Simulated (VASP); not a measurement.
# Ti4NO3 (a cell with a defect) in VASP: relaxation of cell and atoms with PBEsol

Aim: the relaxation of cell and atoms of Ti4NO3 (a cell with a defect) with PBEsol.

Everything below comes from runs of VASP 6.6.1. Logs are shortened: lines on timing, memory, paths and dates and some standing lists are left out, and cuts for length are marked.

## (1) Starting point

The cell holds a defect, 8 atoms: a = 4.240 Å, b = 4.240 Å, c = 4.240 Å, α = 90.00°, β = 90.00°, γ = 90.00°.

The cell was built by a generator and needn't be a form met in nature.

## (2) Relaxation of cell and atoms, PBEsol

Contents of INCAR:

```
  ALGO = Normal
  EDIFF = 1E-6
  EDIFFG = -0.01
  ENCUT = 600
  GGA = PS
  IBRION = 2
  ISIF = 3
  ISMEAR = 1
  KPAR = 4
  LASPH = True
  LCHARG = False
  LREAL = False
  LWAVE = False
  NELM = 80
  NSW = 40
  PREC = Accurate
  SIGMA = 0.2
```

Contents of KPOINTS:

```
k-points
0
Gamma
  10 10 10
```

Contents of POSCAR:

```
Ti4NO3
1.0
    4.2400000000      0.0000000000      0.0000000000
    0.0000000000      4.2400000000      0.0000000000
    0.0000000000      0.0000000000      4.2400000000
Ti N O
4 1 3
Direct
    0.0000000000      0.0000000000      0.0000000000
    0.0000000000      0.5000000000      0.5000000000
    0.5000000000      0.0000000000      0.5000000000
    0.5000000000      0.5000000000      0.0000000000
    0.5000000000      0.5000000000      0.5000000000
    0.5000000000      0.0000000000      0.0000000000
    0.0000000000      0.5000000000      0.0000000000
    0.0000000000      0.0000000000      0.5000000000
```

Potentials or basis: VASP PAW PBE potentials, release 64 (Ti_sv, N, O).

Launch:

```console
cat potpaw_PBE.64/Ti_sv/POTCAR potpaw_PBE.64/N/POTCAR potpaw_PBE.64/O/POTCAR > POTCAR
mpirun -np 4 vasp_std > vasp.out
```

OUTCAR:

```text
EDIFF = 1E-6
   EDIFFG = -0.01
   ENCUT = 600
   GGA = PS
   IBRION = 2
   ISIF = 3
   ISMEAR = 1
   LASPH = True
   LREAL = False
   NELM = 80
   NSW = 40
   PREC = Accurate

 ion  position               nearest neighbor table
   1  0.000  0.000  0.000-   6 2.12   7 2.12   8 2.12   8 2.12   7 2.12   6 2.12
   2  0.000  0.500  0.500-   5 2.12   7 2.12   8 2.12   7 2.12   8 2.12   5 2.12
   3  0.500  0.000  0.500-   5 2.12   6 2.12   8 2.12   6 2.12   5 2.12   8 2.12
   4  0.500  0.500  0.000-   5 2.12   6 2.12   7 2.12   5 2.12   6 2.12   7 2.12
   5  0.500  0.500  0.500-   2 2.12   3 2.12   4 2.12   4 2.12   3 2.12   2 2.12
   6  0.500  0.000  0.000-   1 2.12   3 2.12   4 2.12   3 2.12   4 2.12   1 2.12
   7  0.000  0.500  0.000-   1 2.12   2 2.12   4 2.12   2 2.12   1 2.12   4 2.12
   8  0.000  0.000  0.500-   1 2.12   2 2.12   3 2.12   1 2.12   2 2.12   3 2.12

  LATTYP: Found a simple cubic cell.
 ALAT       =     4.2400000000

  Lattice vectors:

 A1 = (   4.2400000000,   0.0000000000,   0.0000000000)
 A2 = (   0.0000000000,   4.2400000000,   0.0000000000)
 A3 = (   0.0000000000,   0.0000000000,   4.2400000000)

Analysis of symmetry for initial positions (statically):
=====================================================================
 Subroutine PRICEL returns:
 Original cell was already a primitive cell.

 Routine SETGRP: Setting up the symmetry group for a
 simple cubic supercell.

 Subroutine GETGRP returns: Found 48 space group operations
 (whereof 48 operations were pure point group operations)
 out of a pool of 48 trial point group operations.

The static configuration has the point symmetry O_h .

Analysis of symmetry for dynamics (positions and initial velocities):
=====================================================================
 Subroutine PRICEL returns:
 Original cell was already a primitive cell.

 Routine SETGRP: Setting up the symmetry group for a
 simple cubic supercell.

 Subroutine GETGRP returns: Found 48 space group operations
 (whereof 48 operations were pure point group operations)
 out of a pool of 48 trial point group operations.

The dynamic configuration has the point symmetry O_h .

 Subroutine INISYM returns: Found 48 space group operations
 (whereof 48 operations are pure point group operations),
 and found     1 'primitive' translations

----------------------------------------------------------------------------------------

                                     Primitive cell

  volume of cell :      76.2250

  direct lattice vectors                    reciprocal lattice vectors
     4.240000000  0.000000000  0.000000000     0.235849057  0.000000000  0.000000000
     0.000000000  4.240000000  0.000000000     0.000000000  0.235849057  0.000000000
     0.000000000  0.000000000  4.240000000     0.000000000  0.000000000  0.235849057

  length of vectors
     4.240000000  4.240000000  4.240000000     0.235849057  0.235849057  0.235849057

  position of ions in fractional coordinates (direct lattice)
     0.000000000  0.000000000  0.000000000
     0.000000000  0.500000000  0.500000000
     0.500000000  0.000000000  0.500000000
     0.500000000  0.500000000  0.000000000
     0.500000000  0.500000000  0.500000000
     0.500000000  0.000000000  0.000000000
     0.000000000  0.500000000  0.000000000
     0.000000000  0.000000000  0.500000000

  ion indices of the primitive-cell ions
   primitive index   ion index
                 1           1
                 2           2
                 3           3
                 4           4
                 5           5
                 6           6
                 7           7
                 8           8

----------------------------------------------------------------------------------------

 KPOINTS: k-points

Automatic generation of k-mesh.
 Grid dimensions read from file:
 generate k-points for:   10   10   10

 Generating k-lattice:

  Cartesian coordinates                     Fractional coordinates (reciprocal lattice)
     0.023584906  0.000000000  0.000000000     0.100000000  0.000000000  0.000000000
     0.000000000  0.023584906  0.000000000     0.000000000  0.100000000  0.000000000
     0.000000000  0.000000000  0.023584906     0.000000000  0.000000000  0.100000000

  Length of vectors
     0.023584906  0.023584906  0.023584906

  Shift w.r.t. Gamma in fractional coordinates (k-lattice)
     0.000000000  0.000000000  0.000000000

 Subroutine IBZKPT returns following result:
 ===========================================

 Found     56 irreducible k-points:

 Following reciprocal coordinates:
            Coordinates               Weight
  0.000000  0.000000  0.000000      1.000000
  0.100000  0.000000  0.000000      6.000000
  0.200000  0.000000  0.000000      6.000000
  0.300000  0.000000  0.000000      6.000000
  0.400000  0.000000  0.000000      6.000000
  0.500000  0.000000  0.000000      3.000000
[... 16 lines left out ...]
  0.200000  0.100000  0.100000     24.000000
  0.300000  0.100000  0.100000     24.000000
 [... further k-points ...]
   k-points           NKPTS =     56   k-points in BZ     NKDIM =     56   number of bands    NBANDS=     42
   number of dos      NEDOS =    301   number of ions     NIONS =      8
   total plane-waves  NPLWV =  46656
   dimension x,y,z NGX =    36 NGY =   36 NGZ =   36
   dimension x,y,z NGXF=    72 NGYF=   72 NGZF=   72
   ions per type =               4   1   3
   NGX,Y,Z   is equivalent  to a cutoff of  14.12, 14.12, 14.12 a.u.
   NGXF,Y,Z  is equivalent  to a cutoff of  28.23, 28.23, 28.23 a.u.
 SYSTEM =  unknown system
   PREC   = accura    normal or accurate (medium, high low for compatibility)
   ISTART =      0    job   : 0-new  1-cont  2-samecut
   ICHARG =      2    charge: 1-file 2-atom 10-const
   ISPIN  =      1    spin polarized calculation?
   LNONCOLLINEAR =      F non collinear calculations
   LSORBIT =      F    spin-orbit coupling
   LASPH  =      T    aspherical Exc in radial PAW
   ENCUT  =  600.0 eV  44.10 Ry    6.64 a.u.   8.47  8.47  8.47*2*pi/ulx,y,z
   NELM   =     80;   NELMIN=  2; NELMDL= -5     # of ELM steps
   EDIFF  = 0.1E-05   stopping-criterion for ELM
   LREAL  =      F    real-space projection
   EDIFFG = -.1E-01   stopping-criterion for IOM
   NSW    =     40    number of steps for IOM
   IBRION =      2    ionic relax: 0-MD 1-quasi-New 2-CG
   NFREE  =      1    steps in history (QN), initial steepest desc. (CG)
   ISIF   =      3    stress and relaxation
   ISYM   =      2    0-nonsym 1-usesym 2-fastsym
   POTIM  = 0.5000    time-step for ionic-motion
   TEBEG  =    0.0;   TEEND  =   0.0 temperature during run
   PSTRESS=    0.0 pullay stress
   NELECT =      71.0000    total number of electrons
   NUPDOWN=      -1.0000    fix difference up-down
   EMIN   =  10.00;   EMAX   =-10.00  energy-range for DOS
   EFERMI =   0.00;   METHOD = LEGACY
   ISMEAR =     1;   SIGMA  =   0.20  broadening in eV -4-tet -1-fermi 0-gaus
   EFERMI_NEDOS =   21; number of points for ismear=-14 and -15
   IALGO  =     38    algorithm
   IMIX   =      4    mixing-type and parameters
     AMIX     =   0.40;   BMIX     =  1.00
     AMIX_MAG =   1.60;   BMIX_MAG =  1.00
  volume/ion in A,a.u.               =       9.53        64.30
  Fermi-wavevector in a.u.,A,eV,Ry     =   1.598804  3.021301 34.778840  2.556173
  Thomas-Fermi vector in A             =   2.696196
   LORBIT       =      0    0 simple, 1 ext, 2 COOP (PROOUT), +10 PAW based schemes
   GGA     = PS    functional components
   LHFCALC =     F    Hartree Fock is set to
   AEXX    =    0.0000 exact exchange contribution
   IVDW    =     0    specifies the selected vdW correction
   LEPSILON=     F    determine dielectric tensor
   LRPA    =     F    only Hartree local field effects (RPA)
 conjugate gradient relaxation of ions
 non-spin polarized calculation
 Methfessel and Paxton  Order N= 1 SIGMA  =   0.20
  energy-cutoff  :      600.00
  volume of cell :       76.23
 maximum number of plane-waves:      2562
 NGX is ok and might be reduce to    36
   NGX = 17   NGY = 17   NGZ = 17

--------------------------------------- Ionic step        1  -------------------------------------------

 number of electron      71.0000009 magnetization

 Free energy of the ion-electron system (eV)
  ---------------------------------------------------
  ext. energy  EPLUGINS =         0.00000000
  ---------------------------------------------------
  free energy    TOTEN  =       -76.23215489 eV

  energy without entropy =      -76.22991403  energy(sigma->0) =      -76.23140794

------------------------ aborting loop because EDIFF is reached ----------------------------------------

  FORCE on cell =-STRESS in cart. coord.  units (eV):
  Direction    XX          YY          ZZ          XY          YZ          ZX
  --------------------------------------------------------------------------------------
  -------------------------------------------------------------------------------------
  Total       -1.5683810     -1.5683810     -1.5683810      0.0000000      0.0000000      0.0000000
  in kB      -32.9658734    -32.9658734    -32.9658734      0.0000000      0.0000000      0.0000000
  external PRESSURE =     -32.9658734 kB  Pullay stress =       0.0000000 kB
[... 69 lines left out ...]
  energy  without entropy=      -76.2256377260  energy(sigma->0) =      -76.22691046

--------------------------------------- Ionic step        3  -------------------------------------------

 number of electron      71.0000008 magnetization

 Free energy of the ion-electron system (eV)
  ---------------------------------------------------
  ext. energy  EPLUGINS =         0.00000000
  ---------------------------------------------------
  free energy    TOTEN  =       -76.24237706 eV

  energy without entropy =      -76.24027852  energy(sigma->0) =      -76.24167755

 E-fermi :  12.1382     XC(G=0): -13.2591

 val. band max:       12.1047497463   @ k =   0.4000   0.3000   0.2000
 cond. band min:      12.1493853455   @ k =   0.3000   0.1000   0.0000
 fundamental gap:      0.0446355993
 Fermi energy:        12.1382029929

 k-point     1 :       0.0000    0.0000    0.0000
  band No.  band energies     occupation
      1     -45.7048      2.00000
      2     -45.5655      2.00000
      3     -45.4988      2.00000
      4     -45.4988      2.00000
      5     -22.3853      2.00000
      6     -22.3853      2.00000
[... 1069 lines left out ...]
     41      13.5070     -0.00000
     42      13.6219     -0.00000

 [... further k-points ...]

------------------------ aborting loop because EDIFF is reached ----------------------------------------

  FORCE on cell =-STRESS in cart. coord.  units (eV):
  Direction    XX          YY          ZZ          XY          YZ          ZX
  --------------------------------------------------------------------------------------
  -------------------------------------------------------------------------------------
  Total        0.0043809      0.0043809      0.0043809      0.0000000     -0.0000000      0.0000000
  in kB        0.0932828      0.0932828      0.0932828      0.0000000     -0.0000000      0.0000000
  external PRESSURE =       0.0932828 kB  Pullay stress =       0.0000000 kB
[... 23 lines left out ...]
  FREE ENERGIE OF THE ION-ELECTRON SYSTEM (eV)
  ---------------------------------------------------
  free  energy   TOTEN  =       -76.2423770637 eV

  energy  without entropy=      -76.2402785173  energy(sigma->0) =      -76.24167755

 reached required accuracy - stopping structural energy minimisation
```

It took 1.9 min on 4 MPI ranks of Intel Xeon Platinum 8488C (Sapphire Rapids), shared host; peak memory 0.33 GiB.

Results:

- Free energy: -76.2424 eV
- Relaxed volume: 9.41 Å³/atom
- Relaxed cell: a = 4.222 Å, b = 4.222 Å, c = 4.222 Å, α = 90.00°, β = 90.00°, γ = 90.00°
- Space group after relaxing (to 0.05 Å): Pm-3m (No. 221)
- Energy gained by relaxing: 1.3 meV/atom
- Ionic steps: 3
- Pressure after relaxing: 0.0 GPa
- Band gap on the k mesh: none (metal or under the smearing width)

Step by step:
```tsv
step	energy change (eV)	largest force (eV/Å)	pressure (GPa)	volume (Å³)
1	0.0000	0.0000	-3.30	76.23
2	0.0046	0.0000	4.16	74.08
3	-0.0102	0.0000	0.01	75.24
```

Final structure:
```cif
data_structure
_symmetry_space_group_name_H-M 'P 1'
_symmetry_Int_Tables_number 1
_cell_length_a 4.2217
_cell_length_b 4.2217
_cell_length_c 4.2217
_cell_angle_alpha 90.000
_cell_angle_beta 90.000
_cell_angle_gamma 90.000
_cell_volume 75.24
loop_
_atom_site_label
_atom_site_type_symbol
_atom_site_fract_x
_atom_site_fract_y
_atom_site_fract_z
_atom_site_occupancy
Ti1 Ti 0.00000 0.00000 0.00000 1
Ti2 Ti 0.00000 0.50000 0.50000 1
Ti3 Ti 0.50000 0.00000 0.50000 1
Ti4 Ti 0.50000 0.50000 0.00000 1
N1 N 0.50000 0.50000 0.50000 1
O1 O 0.50000 0.00000 0.00000 1
O2 O 0.00000 0.50000 0.00000 1
O3 O 0.00000 0.00000 0.50000 1
```

Caveat: the PAW data sets were made with another functional, which shifts forces and pressure a little; an odd number of electrons without spin polarisation forces a metal; a magnetic or distorted state may lie lower; semilocal functionals often make such compounds metallic where correlation or magnetic order opens a gap, which also shifts bond lengths.
